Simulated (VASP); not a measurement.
# YTe (P4/mmm) in VASP: relaxation of cell and atoms with PBE

Aim: the relaxation of cell and atoms of YTe with PBE.

All numbers are computed with VASP 6.6.1; they aren't measurements. Logs are shortened: lines on timing, memory, paths and dates and some standing lists are left out, and cuts for length are marked.

## (1) The cell of the first run

The structure is tetragonal, space group P4/mmm (No. 123). Conventional cell: a = 3.470 Å, b = 3.470 Å, c = 4.684 Å, α = 90.00°, β = 90.00°, γ = 90.00°. Within 4.5 Å of Y (site symmetry 4/mmm) lie 8 Te at 3.39 Å and 4 Y at 3.47 Å. Within 4.5 Å of Te (site symmetry 4/mmm) lie 8 Y at 3.39 Å and 4 Te at 3.47 Å.

## (2) Relaxation of cell and atoms, PBE

INCAR reads:

```
ALGO = Normal
EDIFF = 1E-7
EDIFFG = -0.02
ENCUT = 500
GGA = PE
GGA_COMPAT = F
IBRION = 2
ISIF = 3
ISMEAR = -1
LASPH = T
LCHARG = F
LREAL = F
LWAVE = F
NELM = 120
NELMIN = 4
NSW = 60
PREC = Accurate
SIGMA = 0.05
```

KPOINTS reads:

```
k-points
0
Gamma
  7 7 5
```

POSCAR reads:

```
YTe
1.0
    3.4700000000      0.0000000000      0.0000000000
    0.0000000000      3.4700000000      0.0000000000
    0.0000000000      0.0000000000      4.6845000000
Y Te
1 1
Direct
    0.0000000000      0.0000000000      0.0000000000
    0.5000000000      0.5000000000      0.5000000000
```

Potentials or basis: VASP PAW PBE potentials, release 64 (Y_sv, Te).

The run is started by

```sh
$ cat potpaw_PBE.64/Y_sv/POTCAR potpaw_PBE.64/Te/POTCAR > POTCAR
$ mpirun -np 1 vasp_std > vasp.out
```

OUTCAR:

```text
EDIFF = 1E-7
   EDIFFG = -0.02
   ENCUT = 500
   GGA = PE
   IBRION = 2
   ISIF = 3
   ISMEAR = -1
   LASPH = T
   LREAL = F
   NELM = 120
   NELMIN = 4
   NSW = 60
   PREC = Accurate

 ion  position               nearest neighbor table
   1  0.000  0.000  0.000-   2 3.39   2 3.39   2 3.39   2 3.39   2 3.39   2 3.39   2 3.39   2 3.39

   2  0.500  0.500  0.500-   1 3.39   1 3.39   1 3.39   1 3.39   1 3.39   1 3.39   1 3.39   1 3.39

  LATTYP: Found a simple tetragonal cell.
 ALAT       =     3.4700000000
 C/A-ratio  =     1.3500000000

  Lattice vectors:

 A1 = (   3.4700000000,   0.0000000000,   0.0000000000)
 A2 = (   0.0000000000,   3.4700000000,   0.0000000000)
 A3 = (   0.0000000000,   0.0000000000,   4.6845000000)

Analysis of symmetry for initial positions (statically):
=====================================================================
 Subroutine PRICEL returns:
 Original cell was already a primitive cell.

 Routine SETGRP: Setting up the symmetry group for a
 simple tetragonal supercell.

 Subroutine GETGRP returns: Found 16 space group operations
 (whereof 16 operations were pure point group operations)
 out of a pool of 16 trial point group operations.

The static configuration has the point symmetry D_4h.

Analysis of symmetry for dynamics (positions and initial velocities):
=====================================================================
 Subroutine PRICEL returns:
 Original cell was already a primitive cell.

 Routine SETGRP: Setting up the symmetry group for a
 simple tetragonal supercell.

 Subroutine GETGRP returns: Found 16 space group operations
 (whereof 16 operations were pure point group operations)
 out of a pool of 16 trial point group operations.

The dynamic configuration has the point symmetry D_4h.

 Subroutine INISYM returns: Found 16 space group operations
 (whereof 16 operations are pure point group operations),
 and found     1 'primitive' translations

----------------------------------------------------------------------------------------

                                     Primitive cell

  volume of cell :      56.4056

  direct lattice vectors                    reciprocal lattice vectors
     3.470000000  0.000000000  0.000000000     0.288184438  0.000000000  0.000000000
     0.000000000  3.470000000  0.000000000     0.000000000  0.288184438  0.000000000
     0.000000000  0.000000000  4.684500000     0.000000000  0.000000000  0.213469954

  length of vectors
     3.470000000  3.470000000  4.684500000     0.288184438  0.288184438  0.213469954

  position of ions in fractional coordinates (direct lattice)
     0.000000000  0.000000000  0.000000000
     0.500000000  0.500000000  0.500000000

  ion indices of the primitive-cell ions
   primitive index   ion index
                 1           1
                 2           2

----------------------------------------------------------------------------------------

 KPOINTS: k-points

Automatic generation of k-mesh.
 Grid dimensions read from file:
 generate k-points for:    7    7    5

 Generating k-lattice:

  Cartesian coordinates                     Fractional coordinates (reciprocal lattice)
     0.041169205  0.000000000  0.000000000     0.142857143  0.000000000  0.000000000
     0.000000000  0.041169205  0.000000000     0.000000000  0.142857143  0.000000000
     0.000000000  0.000000000  0.042693991     0.000000000  0.000000000  0.200000000

  Length of vectors
     0.041169205  0.041169205  0.042693991

  Shift w.r.t. Gamma in fractional coordinates (k-lattice)
     0.000000000  0.000000000  0.000000000

 Subroutine IBZKPT returns following result:
 ===========================================

 Found     30 irreducible k-points:

 Following reciprocal coordinates:
            Coordinates               Weight
  0.000000  0.000000  0.000000      1.000000
  0.142857  0.000000  0.000000      4.000000
  0.285714  0.000000  0.000000      4.000000
  0.428571  0.000000  0.000000      4.000000
  0.142857  0.142857  0.000000      4.000000
  0.285714  0.142857  0.000000      8.000000
[... 16 lines left out ...]
  0.285714  0.000000  0.400000      8.000000
  0.428571  0.000000  0.400000      8.000000
 [... further k-points ...]
   k-points           NKPTS =     30   k-points in BZ     NKDIM =     30   number of bands    NBANDS=     12
   number of dos      NEDOS =    301   number of ions     NIONS =      2
   total plane-waves  NPLWV =  28224
   dimension x,y,z NGX =    28 NGY =   28 NGZ =   36
   dimension x,y,z NGXF=    56 NGYF=   56 NGZF=   72
   ions per type =               1   1
   NGX,Y,Z   is equivalent  to a cutoff of  13.41, 13.41, 12.78 a.u.
   NGXF,Y,Z  is equivalent  to a cutoff of  26.83, 26.83, 25.55 a.u.
 SYSTEM =  unknown system
   PREC   = accura    normal or accurate (medium, high low for compatibility)
   ISTART =      0    job   : 0-new  1-cont  2-samecut
   ICHARG =      2    charge: 1-file 2-atom 10-const
   ISPIN  =      1    spin polarized calculation?
   LNONCOLLINEAR =      F non collinear calculations
   LSORBIT =      F    spin-orbit coupling
   LASPH  =      T    aspherical Exc in radial PAW
   ENCUT  =  500.0 eV  36.75 Ry    6.06 a.u.   6.33  6.33  8.54*2*pi/ulx,y,z
   NELM   =    120;   NELMIN=  4; NELMDL= -5     # of ELM steps
   EDIFF  = 0.1E-06   stopping-criterion for ELM
   LREAL  =      F    real-space projection
   EDIFFG = -.2E-01   stopping-criterion for IOM
   NSW    =     60    number of steps for IOM
   IBRION =      2    ionic relax: 0-MD 1-quasi-New 2-CG
   NFREE  =      1    steps in history (QN), initial steepest desc. (CG)
   ISIF   =      3    stress and relaxation
   ISYM   =      2    0-nonsym 1-usesym 2-fastsym
   POTIM  = 0.5000    time-step for ionic-motion
   TEBEG  =    0.0;   TEEND  =   0.0 temperature during run
   PSTRESS=    0.0 pullay stress
   NELECT =      17.0000    total number of electrons
   NUPDOWN=      -1.0000    fix difference up-down
   EMIN   =  10.00;   EMAX   =-10.00  energy-range for DOS
   EFERMI =   0.00;   METHOD = LEGACY
   ISMEAR =    -1;   SIGMA  =   0.05  broadening in eV -4-tet -1-fermi 0-gaus
   EFERMI_NEDOS =   21; number of points for ismear=-14 and -15
   IALGO  =     38    algorithm
   IMIX   =      4    mixing-type and parameters
     AMIX     =   0.40;   BMIX     =  1.00
     AMIX_MAG =   1.60;   BMIX_MAG =  1.00
  volume/ion in A,a.u.               =      28.20       190.32
  Fermi-wavevector in a.u.,A,eV,Ry     =   1.097616  2.074193 16.391765  1.204761
  Thomas-Fermi vector in A             =   2.233979
   LORBIT       =      0    0 simple, 1 ext, 2 COOP (PROOUT), +10 PAW based schemes
   GGA     = PE    functional components
   LHFCALC =     F    Hartree Fock is set to
   AEXX    =    0.0000 exact exchange contribution
   IVDW    =     0    specifies the selected vdW correction
   LEPSILON=     F    determine dielectric tensor
   LRPA    =     F    only Hartree local field effects (RPA)
 conjugate gradient relaxation of ions
 non-spin polarized calculation
  energy-cutoff  :      500.00
  volume of cell :       56.41
 maximum number of plane-waves:      1457
 NGX is ok and might be reduce to    28
   NGX = 13   NGY = 13   NGZ = 17

--------------------------------------- Ionic step        1  -------------------------------------------

 number of electron      16.9999998 magnetization

 Free energy of the ion-electron system (eV)
  ---------------------------------------------------
  ext. energy  EPLUGINS =         0.00000000
  ---------------------------------------------------
  free energy    TOTEN  =       -11.01210888 eV

  energy without entropy =      -10.98441740  energy(sigma->0) =      -10.99826314

------------------------ aborting loop because EDIFF is reached ----------------------------------------

  FORCE on cell =-STRESS in cart. coord.  units (eV):
  Direction    XX          YY          ZZ          XY          YZ          ZX
  --------------------------------------------------------------------------------------
  -------------------------------------------------------------------------------------
  Total        2.3507428      2.3507428     -4.3810891      0.0000000     -0.0000000      0.0000000
  in kB       66.7718652     66.7718652   -124.4430011      0.0000000     -0.0000000      0.0000000
  external PRESSURE =       3.0335764 kB  Pullay stress =       0.0000000 kB
[... 273 lines left out ...]
  energy  without entropy=      -11.9485630845  energy(sigma->0) =      -11.95568519

--------------------------------------- Ionic step        9  -------------------------------------------

 number of electron      17.0000000 magnetization

 Free energy of the ion-electron system (eV)
  ---------------------------------------------------
  ext. energy  EPLUGINS =         0.00000000
  ---------------------------------------------------
  free energy    TOTEN  =       -11.96348858 eV

  energy without entropy =      -11.94907938  energy(sigma->0) =      -11.95628398

 E-fermi :   6.9040     XC(G=0): -10.1978

 val. band max:        6.8863864807   @ k =   0.2857   0.0000   0.2000
 cond. band min:       6.9508112520   @ k =   0.2857   0.2857   0.0000
 fundamental gap:      0.0644247713
 Fermi energy:         6.9039587255

 k-point     1 :       0.0000    0.0000    0.0000
  band No.  band energies     occupation
      1     -36.3610      2.00000
      2     -16.2843      2.00000
      3     -16.2843      2.00000
      4     -16.2758      2.00000
      5      -5.8551      2.00000
      6       5.4655      2.00000
      7       5.4883      2.00000
      8       5.4883      2.00000
      9       5.8759      2.00000
     10       5.8809      2.00000
     11       8.5964      0.00000
     12       9.7725      0.00000
[... 331 lines left out ...]
 k-point    24 :       0.4286    0.0000    0.4000
  band No.  band energies     occupation
      1     -36.3396      2.00000
      2     -16.4522      2.00000
      3     -16.4298      2.00000
      4     -16.2487      2.00000
      5      -4.5161      2.00000
      6       2.2508      2.00000
      7       2.5822      2.00000
      8       6.0650      2.00000
      9       6.1333      2.00000
     10       8.3263      0.00000
     11       8.8390      0.00000
     12       8.9267      0.00000

 [... further k-points ...]

------------------------ aborting loop because EDIFF is reached ----------------------------------------

  FORCE on cell =-STRESS in cart. coord.  units (eV):
  Direction    XX          YY          ZZ          XY          YZ          ZX
  --------------------------------------------------------------------------------------
  -------------------------------------------------------------------------------------
  Total        0.0018063      0.0018063      0.0166013      0.0000000      0.0000000     -0.0000000
  in kB        0.0534173      0.0534173      0.4909383      0.0000000      0.0000000     -0.0000000
  external PRESSURE =       0.1992576 kB  Pullay stress =       0.0000000 kB
[... 17 lines left out ...]
  FREE ENERGIE OF THE ION-ELECTRON SYSTEM (eV)
  ---------------------------------------------------
  free  energy   TOTEN  =       -11.9634885832 eV

  energy  without entropy=      -11.9490793816  energy(sigma->0) =      -11.95628398

 reached required accuracy - stopping structural energy minimisation
```

It took 2.2 min on 1 thread of Intel Xeon 8481C, shared host; peak memory 0.2 GiB.

What came out:

| Quantity | Value |
| --- | --- |
| Free energy | -11.9635 eV |
| Relaxed volume | 27.09 Å³/atom |
| Relaxed cell | a = 3.782 Å, b = 3.782 Å, c = 3.788 Å, α = 90.00°, β = 90.00°, γ = 90.00° |
| Space group after relaxing (to 0.1 Å) | Pm-3m (No. 221) |
| Energy gained by relaxing | 475.7 meV/atom |
| Ionic steps | 9 |
| Pressure after relaxing | 0.0 GPa |
| Band gap on the k mesh | zero (an odd number of electrons rules out a gap without spin polarisation) |

Step by step:
```
step  energy change (eV)  largest force (eV/Å)  pressure (GPa)  volume (Å³)
   1              0.0000                0.0000            0.30        56.41
   2             -0.7337                0.0000           -1.48        56.33
   3             -0.1560                0.0000            3.76        52.46
   4             -0.9434                0.0000           -1.41        55.44
   5             -0.9444                0.0000           -1.55        55.57
   6             -0.9448                0.0000           -1.50        55.52
   7             -0.9461                0.0000            1.29        53.17
   8             -0.9507                0.0000           -0.08        54.25
   9             -0.9514                0.0000            0.02        54.18
```

Final structure:
```yaml
crystal:
  lattice:
    - [3.78213, 0.00000, 0.00000]
    - [0.00000, 3.78213, 0.00000]
    - [0.00000, 0.00000, 3.78750]
  atoms:
    - { symbol: Y, position: [0.00000, 0.00000, 0.00000] }
    - { symbol: Te, position: [0.50000, 0.50000, 0.50000] }
```

Levels at points of the mesh, in eV from the Fermi level:
| k point | band 6 | band 7 | band 8 | band 9 | band 10 | band 11 | band 12 |
| --- | --- | --- | --- | --- | --- | --- | --- |
| (0.00, 0.00, 0.00) | -1.44 | -1.42 | -1.42 | -1.03 | -1.02 | 1.69 | 2.87 |

Caveat: a cell axis changed by over 15 % at a fixed basis, so the end point is rough; spin-orbit coupling is left out, which moves the levels of the heavy elements; an odd number of electrons without spin polarisation forces a metal; a magnetic or distorted state may lie lower.

The gap in the log of VASP goes by the Fermi energy; the results here count the filled bands.